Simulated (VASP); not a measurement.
These are PBEsol GGA, VASP's PBE PAW potentials (set 64) (plane waves; VASP) values and carry that method's errors.

A VASP calculation is set up with these files.

**POSCAR**
```
HgSe
1
    0.0000000000     3.0716953941     3.0716953941
    3.0716953941     0.0000000000     3.0716953941
    3.0716953941     3.0716953941     0.0000000000
Hg Se
1 1
Direct
  0.0000000000   0.0000000000   0.0000000000
  0.2418611722   0.2581388278   0.2418611722
```

### INCAR
```
ALGO = Normal
EDIFF = 1E-7
ENCUT = 480
GGA = PS
ISIF = 2
ISMEAR = 1
LASPH = .TRUE.
LCHARG = .FALSE.
LMAXMIX = 6
LREAL = .FALSE.
LWAVE = .FALSE.
NELM = 100
PREC = Accurate
SIGMA = 0.1
SYSTEM = HgSe
```

**KPOINTS**
```
Automatic mesh
0
Gamma
10 10 10
0 0 0
```

POTCAR, in this order: Hg Se (PBE.64 set). Program: vasp_std.

What VASP printed:

### OSZICAR
```
       N       E                     dE             d eps       ncg     rms          rms(c)
DAV:   1     0.107808551968E+03    0.10781E+03   -0.82670E+03  4494   0.115E+03
DAV:   2    -0.521044878047E+00   -0.10833E+03   -0.10277E+03  4986   0.273E+02
DAV:   3    -0.509442070454E+01   -0.45734E+01   -0.45477E+01  5386   0.572E+01
DAV:   4    -0.511865203685E+01   -0.24231E-01   -0.24227E-01  4781   0.428E+00
DAV:   5    -0.511878400147E+01   -0.13196E-03   -0.13196E-03  5381   0.302E-01    0.772E+00
DAV:   6    -0.482091110559E+01    0.29787E+00   -0.63840E-01  5996   0.126E+01    0.601E+00
DAV:   7    -0.480897548158E+01    0.11936E-01   -0.13117E-01  4796   0.303E+00    0.272E+00
DAV:   8    -0.480661132729E+01    0.23642E-02   -0.17189E-02  4716   0.191E+00    0.213E-01
DAV:   9    -0.480629832159E+01    0.31301E-03   -0.22125E-03  5271   0.759E-01    0.680E-02
DAV:  10    -0.480628898844E+01    0.93331E-05   -0.16277E-04  4696   0.165E-01    0.304E-02
DAV:  11    -0.480629586142E+01   -0.68730E-05   -0.46138E-05  4801   0.877E-02    0.208E-02
DAV:  12    -0.480629429478E+01    0.15666E-05   -0.81323E-06  4801   0.415E-02    0.625E-03
DAV:  13    -0.480629433101E+01   -0.36230E-07   -0.74979E-07  4751   0.637E-03
   1 F= -.48062943E+01 E0= -.48063628E+01  d E =0.205278E-03
```

**OUTCAR**
```
------------------------ aborting loop because EDIFF is reached ----------------------------------------
  FORCE on cell =-STRESS in cart. coord.  units (eV):
  Direction    XX          YY          ZZ          XY          YZ          ZX
  --------------------------------------------------------------------------------------
  Total        0.0372382      0.0169362      0.0372382      0.0000000      0.0000000      0.2427496
  in kB        1.0292828      0.4681259      1.0292828      0.0000000      0.0000000      6.7097240
  external PRESSURE =       0.8422305 kB  Pullay stress =       0.0000000 kB
  volume of cell :       57.96
      direct lattice vectors                 reciprocal lattice vectors
     0.000000000  3.071695394  3.071695394    -0.162776557  0.162776557  0.162776557
     3.071695394  0.000000000  3.071695394     0.162776557 -0.162776557  0.162776557
     3.071695394  3.071695394  0.000000000     0.162776557  0.162776557 -0.162776557
 POSITION                                       TOTAL-FORCE (eV/Angst)
 -----------------------------------------------------------------------------------
      0.00000      0.00000      0.00000         0.000000     -0.163759      0.000000
      1.53585      1.48585      1.53585        -0.000000      0.163759     -0.000000
 -----------------------------------------------------------------------------------
    total drift:                               -0.000000      0.000012     -0.000000
  FREE ENERGIE OF THE ION-ELECTRON SYSTEM (eV)
  ---------------------------------------------------
  free  energy   TOTEN  =        -4.8062943310 eV

  energy  without entropy=       -4.8064996090  energy(sigma->0) =       -4.80636276
```
(Selected blocks of OUTCAR.)

### OUTCAR
```
 val. band max:        1.3138541039   @ k =   0.0000   0.0000   0.0000

 cond. band min:       1.3293288695   @ k =   0.0000   0.0000   0.0000


 Fermi energy:         1.3191079981

 k-point     1 :       0.0000    0.0000    0.0000
  band No.  band energies     occupation
      1     -11.9604      2.00000
      2      -5.7269      2.00000
      3      -5.6743      2.00000
      4      -5.6189      2.00000
      5      -4.9724      2.00000
      6      -4.9692      2.00000
      7       0.2546      2.00000
      8       1.3139      1.08879
      9       1.3293      0.82800
     10       1.3331      0.76642
     11       6.7598      0.00000
     12       6.7805      0.00000
     13       6.8156      0.00000

 k-point     2 :       0.1000    0.0000    0.0000
  band No.  band energies     occupation
      1     -11.9203      2.00000
      2      -5.7079      2.00000
      3      -5.6586      2.00000
      4      -5.6015      2.00000
      5      -4.9739      2.00000
      6      -4.9695      2.00000
      7      -0.3216      2.00000
      8       1.2123      2.06166
      9       1.2354      1.99800
     10       1.7387     -0.00000
     11       6.4754      0.00000
     12       6.9007      0.00000
     13       6.9613      0.00000

 k-point     3 :       0.0000    0.1000    0.0000
  band No.  band energies     occupation
      1     -11.9186      2.00000
      2      -5.7103      2.00000
      3      -5.6531      2.00000
      4      -5.6001      2.00000
      5      -4.9743      2.00000
      6      -4.9721      2.00000
      7      -0.3511      2.00000
      8       1.2109      2.06338
      9       1.2325      2.01024
     10       1.7590     -0.00000
     11       6.5165      0.00000
     12       6.8936      0.00000
     13       6.9491      0.00000

 k-point     4 :       0.2000    0.0000    0.0000
  band No.  band energies     occupation
      1     -11.8136      2.00000
      2      -5.6603      2.00000
      3      -5.6133      2.00000
...
```

Unless said otherwise, spin-orbit coupling is left out, though it shifts the bands of the heavy elements here.

The compound is HgSe in the zinc blende structure. This cell was strained or had an atom moved on purpose.
